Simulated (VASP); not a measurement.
Output of a VASP run:

**OSZICAR**
```
...
DAV:  16    -0.662181372743E+02    0.47246E-04   -0.81020E-05   304   0.781E-02    0.145E-01
DAV:  17    -0.662182150708E+02   -0.77796E-04   -0.22411E-05   304   0.472E-02    0.784E-02
DAV:  18    -0.662182228851E+02   -0.78143E-05   -0.48736E-05   296   0.621E-02    0.205E-02
DAV:  19    -0.662182242761E+02   -0.13910E-05   -0.39049E-06   328   0.200E-02    0.826E-03
DAV:  20    -0.662182233322E+02    0.94387E-06   -0.49790E-07   316   0.907E-03    0.392E-03
DAV:  21    -0.662182227610E+02    0.57114E-06   -0.18296E-06   304   0.105E-02    0.267E-03
DAV:  22    -0.662182225580E+02    0.20301E-06   -0.34540E-07   324   0.557E-03    0.145E-03
DAV:  23    -0.662182222864E+02    0.27166E-06   -0.92462E-08   320   0.223E-03    0.114E-03
DAV:  24    -0.662182220677E+02    0.21867E-06   -0.59845E-08   312   0.224E-03    0.337E-04
DAV:  25    -0.662182221903E+02   -0.12259E-06   -0.61537E-09   168   0.829E-04    0.596E-05
DAV:  26    -0.662182221311E+02    0.59164E-07   -0.55256E-10   156   0.249E-04    0.431E-05
DAV:  27    -0.662182221855E+02   -0.54380E-07   -0.70617E-10   156   0.210E-04    0.858E-06
DAV:  28    -0.662182221699E+02    0.15621E-07   -0.10146E-10   156   0.762E-05    0.336E-05
DAV:  29    -0.662182221743E+02   -0.44187E-08   -0.16244E-11   156   0.346E-05
   1 F= -.66218222E+02 E0= -.66218222E+02  d E =-.662182E+02
       N       E                     dE             d eps       ncg     rms          rms(c)
DAV:   1    -0.662182395033E+02   -0.17333E-04   -0.26847E-04   300   0.109E-01    0.276E-03
DAV:   2    -0.662182409660E+02   -0.14626E-05   -0.12649E-05   324   0.259E-02    0.113E-03
DAV:   3    -0.662182414432E+02   -0.47725E-06   -0.82793E-07   340   0.775E-03    0.434E-04
DAV:   4    -0.662182414078E+02    0.35377E-07   -0.14476E-07   320   0.279E-03    0.281E-04
DAV:   5    -0.662182416011E+02   -0.19329E-06   -0.13604E-08   212   0.116E-03    0.708E-05
DAV:   6    -0.662182414851E+02    0.11599E-06   -0.51088E-09   164   0.831E-04    0.376E-05
DAV:   7    -0.662182415630E+02   -0.77826E-07   -0.29295E-09   156   0.576E-04    0.289E-05
DAV:   8    -0.662182414974E+02    0.65535E-07   -0.14140E-09   156   0.397E-04    0.117E-05
DAV:   9    -0.662182415183E+02   -0.20837E-07   -0.25899E-10   156   0.147E-04    0.355E-06
DAV:  10    -0.662182415125E+02    0.58159E-08   -0.34483E-11   156   0.527E-05
   2 F= -.66218242E+02 E0= -.66218242E+02  d E =-.193381E-04
       N       E                     dE             d eps       ncg     rms          rms(c)
DAV:   1    -0.662182538400E+02   -0.12322E-04   -0.10191E-03   300   0.213E-01    0.542E-03
DAV:   2    -0.662182588509E+02   -0.50110E-05   -0.48333E-05   324   0.505E-02    0.221E-03
DAV:   3    -0.662182601319E+02   -0.12810E-05   -0.31330E-06   340   0.151E-02    0.852E-04
DAV:   4    -0.662182601066E+02    0.25339E-07   -0.54904E-07   320   0.543E-03    0.552E-04
DAV:   5    -0.662182604802E+02   -0.37364E-06   -0.57521E-08   340   0.229E-03    0.176E-04
DAV:   6    -0.662182602938E+02    0.18643E-06   -0.16625E-08   204   0.158E-03    0.831E-05
DAV:   7    -0.662182604383E+02   -0.14450E-06   -0.15547E-08   208   0.128E-03    0.577E-05
DAV:   8    -0.662182603039E+02    0.13438E-06   -0.68808E-09   176   0.886E-04    0.131E-05
DAV:   9    -0.662182603287E+02   -0.24741E-07   -0.66842E-10   156   0.211E-04    0.110E-05
DAV:  10    -0.662182603127E+02    0.15960E-07   -0.15246E-10   156   0.124E-04    0.116E-05
DAV:  11    -0.662182603110E+02    0.16643E-08   -0.90794E-11   156   0.101E-04
   3 F= -.66218260E+02 E0= -.66218260E+02  d E =-.187986E-04
```

### OUTCAR
```
------------------------ aborting loop because EDIFF is reached ----------------------------------------
  FORCE on cell =-STRESS in cart. coord.  units (eV):
  Direction    XX          YY          ZZ          XY          YZ          ZX
  --------------------------------------------------------------------------------------
  Total        0.0363046      0.0363046      0.0042652     -0.0000000     -0.0000000      0.0000000
  in kB        0.4445824      0.4445825      0.0522308     -0.0000000     -0.0000000      0.0000000
  external PRESSURE =       0.3137986 kB  Pullay stress =       0.0000000 kB
  volume of cell :      130.83
      direct lattice vectors                 reciprocal lattice vectors
     2.283845097 -3.955735905  0.000000000     0.218929034 -0.126398731  0.000000000
     2.283845097  3.955735905  0.000000000     0.218929034  0.126398731  0.000000000
     0.000000000  0.000000000  7.240955446     0.000000000  0.000000000  0.138103322
 POSITION                                       TOTAL-FORCE (eV/Angst)
 -----------------------------------------------------------------------------------
     -0.00000      0.00000      0.00000         0.000000     -0.000000      0.000000
      2.28385      1.31858      4.58768         0.000000     -0.000000     -0.000754
      2.28385     -1.31858      2.65328         0.000000     -0.000000      0.000754
      2.28385      1.31858      1.65512        -0.000000      0.000000     -0.000288
      2.28385     -1.31858      5.58584         0.000000      0.000000      0.000288
 -----------------------------------------------------------------------------------
    total drift:                               -0.000000     -0.000000      0.000000
  FREE ENERGIE OF THE ION-ELECTRON SYSTEM (eV)
  ---------------------------------------------------
  free  energy   TOTEN  =       -66.2182603110 eV

  energy  without entropy=      -66.2182603110  energy(sigma->0) =      -66.21826031

 reached required accuracy - stopping structural energy minimisation
```
(Selected blocks of OUTCAR.)

File POSCAR:
```
Mg3Sb2
1
    2.2838450973    -3.9557359048    -0.0000000000
    2.2838450973     3.9557359048    -0.0000000000
   -0.0000000000     0.0000000000     7.2409554457
Mg Sb
3 2
Direct
  0.0000000000   0.0000000000   0.0000000000
  0.3333330000   0.6666670000   0.6336996144
  0.6666670000   0.3333330000   0.3663003856
  0.3333330000   0.6666670000   0.2283244739
  0.6666670000   0.3333330000   0.7716755261
```

**Question.** Write an INCAR and KPOINTS that could have produced this output.

**Answer.** Several could match; the one computed here: the input of the run itself, r2SCAN meta-GGA, plane waves, VASP's PBE PAW potentials (set 64).

### INCAR
```
NSW=30
NELM=100
LREAL=.False.   ! projection in real space or not
METAGGA=R2SCAN
EDIFF=1E-8   ! SCF stop (eV)
EDIFFG=-0.001   ! ionic stop
ALGO=Normal   ! blocked Davidson
LWAVE=.False.
SIGMA=0.05   ! width (eV)
PREC=Accurate
LCHARG=.False.
LASPH=.True.   ! aspherical one-centre terms
ENCUT=400
IBRION=1   ! quasi-Newton
LMAXMIX=4   ! l cut-off of mixed one-centre charges
SYSTEM=Mg3Sb2
ISIF=2   ! forces and stress, cell fixed
ISMEAR=0   ! Gaussian
LMIXTAU=.True.
```

**KPOINTS**
```
Automatic mesh
0
Gamma
5 5 3
0 0 0
```

POTCAR, in this order: Mg Sb (PBE.64 set). Program: vasp_std.

The compound is Mg3Sb2 in the a-la2o3 structure. This run relaxes the ions in a fixed cell. Symmetry was kept, so distortions that lower it aren't found. The start is the result of an earlier pass.
